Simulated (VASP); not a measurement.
Data:

```
Sc
1.0
    3.29122     0.00000     0.00000
   -1.64561     2.85028     0.00000
    0.00000     0.00000     5.33257
Sc
2
Direct
  0.32679   0.65531   0.25403
  0.67321   0.34469   0.74597
```

All values below come from PBE GGA, VASP's PBE PAW potentials (set 64) (plane waves; VASP). Run with 300 eV cut-off, 6×6×3 Γ-centred mesh, Gaussian smearing of 0.14 eV, potentials Sc_sv.

At this cut-off the stress carries a Pulay error, which pulls relaxed volumes low. The run has a spin-polarised start.

Question: Give the force on each atom (eV/Å).

Answer: 
| atom | Fx | Fy | Fz |
|---|---|---|---|
| Sc1 | 0.008 | 0.078 | -0.138 |
| Sc2 | -0.008 | -0.078 | 0.138 |

Question: Give the stress tensor in GPa (positive for a compressed cell).

Answer: 
```
 0.19   0.03  -0.01
 0.03  -0.54  -0.06
-0.01  -0.06  -2.27
```
The pressure is its mean diagonal, -0.87 GPa.

The structure comes from a computed database's Sc entry; how it stands against other phases isn't given here. The cell was not relaxed at this level, atoms are displaced from their ideal sites.
